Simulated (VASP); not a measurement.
# ZrC(111), strained in VASP

Wanted: how ZrC(111), strained relaxes, and what it costs to take an electron out.

Calculated with VASP 6.6.1; PBEsol; plane waves and PAW (Zr_sv, C).

## (1) Starting point

The cell holds 7 atoms: 4 Zr and 3 C. Cell: a = 3.267 Å, b = 3.267 Å, c = 26.253 Å, α = 90.0°, β = 90.0°, γ = 120.0°. Vacuum lies along c.

## (2) Surface relaxation

All atoms relax at the fixed cell.

Contents of INCAR:

```
SYSTEM = Zr4C3
PREC = Normal
ENCUT = 400
EDIFF = 1E-05
NELM = 120
ISMEAR = -1
SIGMA = 0.1
LREAL = .FALSE.
ALGO = Fast
GGA = PS
NBANDS = 37
LASPH = .TRUE.
LORBIT = 11
LWAVE = .FALSE.
LCHARG = .FALSE.
KPAR = 2
IBRION = 2
NSW = 40
ISIF = 2
EDIFFG = -0.03
POTIM = 0.4
MAXMIX = 40
IDIPOL = 3
LDIPOL = .TRUE.
DIPOL = 0.5 0.5 0.5
```

Contents of POSCAR:

```
Zr4C3
1.0
    3.2668333300      0.0000000000      0.0000000000
   -1.6334166600      2.8291606500      0.0000000000
    0.0000000000      0.0000000000     26.2532156102
Zr C
4 3
Direct
    0.6666666700      0.3333333300      0.3428151482
    0.3333333300      0.6666666700      0.4476050494
    0.0000000000      0.0000000000      0.5523949506
    0.6666666700      0.3333333300      0.6571848518
    0.0000000000      0.0000000000      0.3952100988
    0.6666666700      0.3333333300      0.5000000000
    0.3333333300      0.6666666700      0.6047899012
```

Contents of KPOINTS:

```
Automatic mesh
0
Gamma
12 12 1
0 0 0
```

Potentials, in the order of the species: Zr_sv and C (PBE family, release 64).

The run is started by

```console
$ mpirun -np 2 vasp_std
```

Log:

```text
[banner, memory and clock lines left out]
running    2 mpi-ranks, on    1 nodes
 distrk:  each k-point on    1 cores,    2 groups
 distr:  one band on    1 cores,    1 groups

 POSCAR found type information on POSCAR ZrC
 POSCAR found :  2 types and       7 ions
|                                                                             |
|               ----> ADVICE to this user running VASP <----                  |
|                                                                             |
|     You enforced a specific xc type in the INCAR file but a different       |
|     [... a line on the potential file left out ...]
|     I HOPE YOU KNOW WHAT YOU ARE DOING!                                     |
|                                                                             |

 LDA part: xc-table for (Slater+PW92), standard interpolation
 POSCAR, INCAR and KPOINTS ok, starting setup
 FFT: planning ... GRIDC
 FFT: planning ... GRID_SOFT
 FFT: planning ... GRID
 WAVECAR not read
 entering main loop
       N       E                     dE             d eps       ncg     rms          rms(c)
DAV:   1     0.503804777901E+03    0.50380E+03   -0.28463E+04  1710   0.121E+03
DAV:   2    -0.263462938998E+02   -0.53015E+03   -0.51765E+03  1666   0.384E+02
DAV:   3    -0.795155254079E+02   -0.53169E+02   -0.52600E+02  2178   0.921E+01
DAV:   4    -0.844984446908E+02   -0.49829E+01   -0.49546E+01  2428   0.270E+01
DAV:   5    -0.848174558808E+02   -0.31901E+00   -0.31861E+00  2079   0.568E+00    0.401E+01
RMM:   6    -0.777030708316E+02    0.71144E+01   -0.10375E+02  1798   0.280E+01    0.170E+01
RMM:   7    -0.784397827610E+02   -0.73671E+00   -0.38423E+01  1702   0.187E+01    0.134E+01
RMM:   8    -0.688177936418E+02    0.96220E+01   -0.63143E+00  1682   0.966E+00    0.599E+00
RMM:   9    -0.686046866607E+02    0.21311E+00   -0.50665E+00  2042   0.644E+00    0.182E+00
RMM:  10    -0.686255261201E+02   -0.20839E-01   -0.72706E-01  2150   0.284E+00    0.117E+00
RMM:  11    -0.686398559620E+02   -0.14330E-01   -0.24150E-01  2062   0.190E+00    0.411E-01
RMM:  12    -0.686468846661E+02   -0.70287E-02   -0.10269E-01  2326   0.101E+00    0.301E-01
RMM:  13    -0.686512212294E+02   -0.43366E-02   -0.46954E-02  2285   0.716E-01    0.141E-01
RMM:  14    -0.686528754443E+02   -0.16542E-02   -0.21829E-02  2287   0.481E-01    0.740E-02
RMM:  15    -0.686540098947E+02   -0.11345E-02   -0.11745E-02  2367   0.325E-01    0.770E-02
RMM:  16    -0.686545326919E+02   -0.52280E-03   -0.51461E-03  2272   0.215E-01    0.761E-02
RMM:  17    -0.686547903110E+02   -0.25762E-03   -0.24836E-03  2132   0.149E-01    0.825E-02
RMM:  18    -0.686548920710E+02   -0.10176E-03   -0.15502E-03  2166   0.119E-01    0.964E-02
RMM:  19    -0.686549659955E+02   -0.73924E-04   -0.78153E-04  2099   0.103E-01    0.150E-01
RMM:  20    -0.686550223388E+02   -0.56343E-04   -0.43880E-04  2020   0.879E-02    0.947E-02
RMM:  21    -0.686550750214E+02   -0.52683E-04   -0.37906E-04  2183   0.990E-02    0.123E-02
RMM:  22    -0.686551185666E+02   -0.43545E-04   -0.22962E-04  2099   0.712E-02    0.536E-02
RMM:  23    -0.686551434541E+02   -0.24887E-04   -0.11624E-04  1489   0.395E-02    0.414E-02
RMM:  24    -0.686551645663E+02   -0.21112E-04   -0.97292E-05  1418   0.376E-02    0.159E-02
RMM:  25    -0.686551688635E+02   -0.42972E-05   -0.41061E-05  1090   0.241E-02
   1 F= -.68655169E+02 E0= -.68557769E+02  d E =-.686552E+02
 curvature:   0.00 expect dE= 0.000E+00 dE for cont linesearch  0.000E+00
 trial: gam= 0.00000 g(F)=  0.546E+00 g(S)=  0.000E+00 ort = 0.000E+00 (trialstep = 0.100E+01)
 search vector abs. value=  0.546E+00
 bond charge predicted
       N       E                     dE             d eps       ncg     rms          rms(c)
DAV:   1    -0.688698571888E+02   -0.21469E+00   -0.79760E+01  1506   0.557E+01    0.323E+00
RMM:   2    -0.704760968967E+02   -0.16062E+01   -0.11105E+01  1457   0.226E+01    0.338E+01
RMM:   3    -0.709098187841E+02   -0.43372E+00   -0.23623E+00  1973   0.798E+00    0.296E+01
RMM:   4    -0.692946237402E+02    0.16152E+01   -0.50231E+00  1720   0.138E+01    0.818E+00
RMM:   5    -0.692709313622E+02    0.23692E-01   -0.50988E-01  1843   0.484E+00    0.699E+00
RMM:   6    -0.692362709051E+02    0.34660E-01   -0.94169E-02  1911   0.217E+00    0.594E+00
RMM:   7    -0.690865640158E+02    0.14971E+00   -0.33981E-01  1937   0.409E+00    0.189E+00
RMM:   8    -0.690740994983E+02    0.12465E-01   -0.10412E-01  1980   0.139E+00    0.152E+00
RMM:   9    -0.690673465137E+02    0.67530E-02   -0.40336E-02  2051   0.964E-01    0.963E-01
RMM:  10    -0.690688158389E+02   -0.14693E-02   -0.72593E-03  1955   0.413E-01    0.982E-01
RMM:  11    -0.690651783546E+02    0.36375E-02   -0.84052E-03  1877   0.480E-01    0.542E-01
RMM:  12    -0.690648993698E+02    0.27898E-03   -0.36260E-03  2048   0.253E-01    0.489E-01
RMM:  13    -0.690644771559E+02    0.42221E-03   -0.14569E-03  2159   0.150E-01    0.409E-01
RMM:  14    -0.690636803154E+02    0.79684E-03   -0.22981E-03  2123   0.246E-01    0.142E-01
RMM:  15    -0.690635712273E+02    0.10909E-03   -0.13836E-03  2135   0.171E-01    0.644E-02
RMM:  16    -0.690636411549E+02   -0.69928E-04   -0.71611E-04  2181   0.975E-02    0.111E-01
RMM:  17    -0.690636766517E+02   -0.35497E-04   -0.18309E-04  1969   0.713E-02    0.531E-02
RMM:  18    -0.690636937123E+02   -0.17061E-04   -0.97699E-05  1745   0.470E-02    0.325E-02
RMM:  19    -0.690636954002E+02   -0.16880E-05   -0.67173E-05  1504   0.310E-02
   2 F= -.69063695E+02 E0= -.68977108E+02  d E =-.408527E+00
[...]
WARNING in EDDRMM: call to ZHEGV failed, returncode =   6  3     24
[...]
WARNING in EDDRMM: call to ZHEGV failed, returncode =   8  4     21
[... from here on, the cycles between the ionic steps are left out ...]
   3 F= -.69165284E+02 E0= -.69083972E+02  d E =-.510116E+00
   4 F= -.69165695E+02 E0= -.69084136E+02  d E =-.510526E+00
[...]
WARNING in EDDRMM: call to ZHEGV failed, returncode =   6  3     27
   5 F= -.69180533E+02 E0= -.69099404E+02  d E =-.148378E-01
   6 F= -.69184247E+02 E0= -.69103440E+02  d E =-.185514E-01
   7 F= -.69194928E+02 E0= -.69114222E+02  d E =-.106809E-01
   8 F= -.69209470E+02 E0= -.69129007E+02  d E =-.252233E-01
   9 F= -.69209496E+02 E0= -.69129040E+02  d E =-.252494E-01
 curvature:  -3.08 expect dE=-0.133E-02 dE for cont linesearch -0.368E-05
 ZBRENT: bracketing found
 ZBRENT: accuracy reached
 trial: gam=-0.04330 g(F)=  0.431E-03 g(S)=  0.000E+00 ort =-0.199E-03 (trialstep = 0.120E+01)
 search vector abs. value=  0.510E-03
 bond charge predicted
       N       E                     dE             d eps       ncg     rms          rms(c)
DAV:   1    -0.692095199814E+02   -0.25739E-04   -0.13094E-01  1546   0.250E+00    0.855E-02
RMM:   2    -0.692097869348E+02   -0.26695E-03   -0.25482E-03  1535   0.365E-01    0.438E-02
RMM:   3    -0.692097869855E+02   -0.50676E-07   -0.47804E-04  1883   0.102E-01    0.342E-02
RMM:   4    -0.692097595301E+02    0.27455E-04   -0.15989E-04  1625   0.479E-02    0.222E-02
RMM:   5    -0.692097747246E+02   -0.15195E-04   -0.39899E-05  1196   0.236E-02    0.140E-02
RMM:   6    -0.692097799552E+02   -0.52306E-05   -0.16364E-05  1011   0.169E-02
  10 F= -.69209780E+02 E0= -.69129173E+02  d E =-.283973E-03
 trial-energy change:   -0.000284  1 .order   -0.000290   -0.000529   -0.000052
 step:   1.3336(harm=  1.3336)  dis= 0.00290  next Energy=   -69.209789 (dE=-0.293E-03)
 reached required accuracy - stopping structural energy minimisation
```

Elapsed: 3.2 min, on 2 MPI ranks of Intel Xeon Platinum 8488C (Sapphire Rapids), shared host; peak memory 0.47 GiB; 6.2 min of CPU time.

The logs omit lines about the potential files and the build; timing stands in the text.

From OUTCAR (step 2):

```text
ion  position               nearest neighbor table
   1  0.667  0.333  0.343-   5 2.33   5 2.33   5 2.33   2 3.34   2 3.34   2 3.34
   2  0.333  0.667  0.448-   6 2.33   5 2.33   6 2.33   5 2.33   5 2.33   6 2.33   1 3.34   3 3.34
                             1 3.34   3 3.34   3 3.34   1 3.34
   3  0.000  0.000  0.552-   6 2.33   7 2.33   6 2.33   7 2.33   6 2.33   7 2.33   2 3.34   4 3.34
                             2 3.34   4 3.34   2 3.34   4 3.34
   4  0.667  0.333  0.657-   7 2.33   7 2.33   7 2.33   3 3.34   3 3.34   3 3.34
   5  0.000  0.000  0.395-   1 2.33   2 2.33   1 2.33   2 2.33   1 2.33   2 2.33
   6  0.667  0.333  0.500-   2 2.33   3 2.33   2 2.33   3 2.33   3 2.33   2 2.33
   7  0.333  0.667  0.605-   4 2.33   3 2.33   4 2.33   3 2.33   3 2.33   4 2.33

  LATTYP: Found a hexagonal cell.
 ALAT       =     3.2668333300
 C/A-ratio  =     8.0362886497

 Subroutine GETGRP returns: Found 12 space group operations
 (whereof  6 operations were pure point group operations)

The static configuration has the point symmetry C_3v.
 The point group associated with its full space group is D_3d.

 Found     19 irreducible k-points:

   k-points           NKPTS =     19   k-points in BZ     NKDIM =     19   number of bands    NBANDS=     37

   dimension x,y,z NGX =    16 NGY =   16 NGZ =  128
   dimension x,y,z NGXF=    32 NGYF=   32 NGZF=  256

   ENCUT  =  400.0 eV  29.40 Ry    5.42 a.u.   5.33  5.33 42.81*2*pi/ulx,y,z

   NELECT =      60.0000    total number of electrons

 k-points in reciprocal lattice and weights: Automatic mesh
   0.00000000  0.00000000  0.00000000       0.007
   0.08333333 -0.00000000  0.00000000       0.042
   0.16666667 -0.00000000  0.00000000       0.042
   0.25000000  0.00000000  0.00000000       0.042
   0.33333333 -0.00000000  0.00000000       0.042
   0.41666667 -0.00000000  0.00000000       0.042
   0.50000000  0.00000000  0.00000000       0.021
   0.08333333  0.08333333  0.00000000       0.042
   0.16666667  0.08333333  0.00000000       0.083
[...]
0.33333333  0.25000000  0.00000000       0.083
   0.33333333  0.33333333  0.00000000       0.014

 dipolmoment           0.000000      0.000000      0.000002 electrons x Angstroem

 average (electrostatic) potential at core
       1 -81.6793       2 -81.0569       3 -81.0569       4 -81.6793       5 -52.7256
       6 -52.3710       7 -52.7257

 E-fermi :   1.5224

 k-point     1 :       0.0000    0.0000    0.0000
  band No.  band energies     occupation
    ...
     26      -0.8473      2.00000
     27       0.0814      2.00000
     28       0.0816      2.00000
     29       0.9133      1.99548
     30       1.0189      1.98706
     31       2.1396      0.00417
     32       2.3462      0.00053
     33       2.3462      0.00053
     34       3.2686      0.00000
     35       3.2687      0.00000
    ...

 k-point     2 :       0.0833   -0.0000    0.0000
  band No.  band energies     occupation
    ...
     26      -0.6978      2.00000
     27      -0.2936      2.00000
     28       0.0498      2.00000
     29       0.9799      1.99122
     30       1.0857      1.97494
     31       2.0070      0.01559
     32       2.2557      0.00131
     33       2.4788      0.00014
     34       2.9766      0.00000
     35       3.1876      0.00000
    ...

 k-point     3 :       0.1667   -0.0000    0.0000
  band No.  band energies     occupation
    ...
     27      -0.6964      2.00000
     28      -0.0318      2.00000
     29       0.9607      1.99275
     30       1.1526      1.95163
     31       1.3702      1.64160
     32       2.4637      0.00016
     33       2.5701      0.00006
     34       2.8719      0.00000
     35       3.2062      0.00000
     36       3.3175      0.00000
    ...

  Total        3.0860986      3.0860985     -0.5371903      0.0000000      0.0000000     -0.0000000
  in kB       20.3776116     20.3776116     -3.5470854      0.0000000      0.0000000     -0.0000000
  external PRESSURE =      12.4027126 kB  Pullay stress =       0.0000000 kB

  energy-cutoff  :      400.00
  volume of cell :      242.64
      direct lattice vectors                 reciprocal lattice vectors
     3.266833330  0.000000000  0.000000000     0.306106832  0.176730861  0.000000000
    -1.633416660  2.829160650  0.000000000     0.000000000  0.353461724  0.000000000
     0.000000000  0.000000000 26.253215610     0.000000000  0.000000000  0.038090572

 POSITION                                       TOTAL-FORCE (eV/Angst)
 -----------------------------------------------------------------------------------
      1.63342      0.94305      9.20542         0.000000     -0.000000     -0.008382
     -0.00000      1.88611     11.82115        -0.000000      0.000000      0.001442
     -1.63342      2.82916     14.43206         0.000000     -0.000000     -0.001442
      1.63342      0.94305     17.04780        -0.000000      0.000000      0.008382
      3.26683      0.00000     10.33422         0.000000      0.000000      0.007775
      1.63342      0.94305     13.12661         0.000000      0.000000     -0.000000
     -0.00000      1.88611     15.91900        -0.000000      0.000000     -0.007775
 -----------------------------------------------------------------------------------
    total drift:                               -0.000029      0.000017      0.000175

  FREE ENERGIE OF THE ION-ELECTRON SYSTEM (eV)
  ---------------------------------------------------
  free  energy   TOTEN  =       -69.2097799552 eV

  energy  without entropy=      -69.0485662078  energy(sigma->0) =      -69.12917308

 reached required accuracy - stopping structural energy minimisation

 vacuum level on the upper side and lower side of the slab         5.766         5.766

 total charge
# of ion       s       p       d       tot
------------------------------------------
    1        2.212   5.991   1.759   9.962
    2        2.181   6.045   1.703   9.929
    3        2.181   6.045   1.703   9.929
    4        2.212   5.991   1.759   9.962
    5        0.889   1.505   0.000   2.394
    6        0.887   1.507   0.000   2.394
    7        0.889   1.505   0.000   2.394
--------------------------------------------------
tot         11.450  28.589   6.925  46.965

[... 3 further parts left out ...]
```

The PAW data sets were made with PBE, which is usual practice but a small mismatch for other functionals. The run keeps the 12 symmetry operations of its start, so it cannot find a distortion of lower symmetry.

The steps of the relaxation:

```csv
step,energy less that of the first step (eV),largest force (eV/Å)
1,0.0000,2.0100
2,-0.4085,1.0648
3,-0.5101,0.3607
4,-0.5105,0.3677
5,-0.5254,0.2528
6,-0.5291,0.2944
7,-0.5398,0.2429
8,-0.5543,0.0581
9,-0.5543,0.0515
10,-0.5546,0.0084
```

The atoms that moved most (Å):

```csv
atom,dx,dy,dz,length
Zr1,0.000,0.000,0.205,0.205
Zr4,0.000,0.000,-0.205,0.205
Zr3,0.000,0.000,-0.070,0.070
Zr2,0.000,0.000,0.070,0.070
C7,0.000,0.000,0.041,0.041
C5,0.000,0.000,-0.041,0.041
```

The relaxed structure:

```
Zr C
1.0
     3.26683    0.00000    0.00000
    -1.63342    2.82916    0.00000
     0.00000    0.00000   26.25322
Zr C
4 3
Direct
  0.66667 0.33333 0.35064
  0.33333 0.66667 0.45027
  0.00000 0.00000 0.54973
  0.66667 0.33333 0.64936
  0.00000 0.00000 0.39364
  0.66667 0.33333 0.50000
  0.33333 0.66667 0.60636
```

This step gave:

```
electronic cycles       : 110
electrons               : 60
free energy (TOTEN)     : -69.2098 eV
energy at zero smearing : -69.1292 eV
Fermi energy            : 1.522 eV
metallic                : yes
dipole moment           : 0, 0, 2.00e-6 e·Å
```

The run ended after 10 ionic steps, 0.555 eV below its first step, once the forces on the free atoms met EDIFFG = -0.03.

[end of part 1 of 3]

[Lines on the potential files, build, host, timing and source positions are cut from VASP's logs without a mark.]

[Logs are printed without paths, hosts, clocks, repeated set-up lines and the standing remarks that a program may print on its own settings, such as how far it seeks lower states.]

[Hosts, paths, dates, database ids (printed as entryN), source tags and the programs' standing remarks are cut or masked in the printed files.]

[Runs that stopped without an error message from VASP are left out.]

[In band tables of VASP the shares of atoms and orbitals are scaled to a sum of 1 inside the atoms' spheres.]
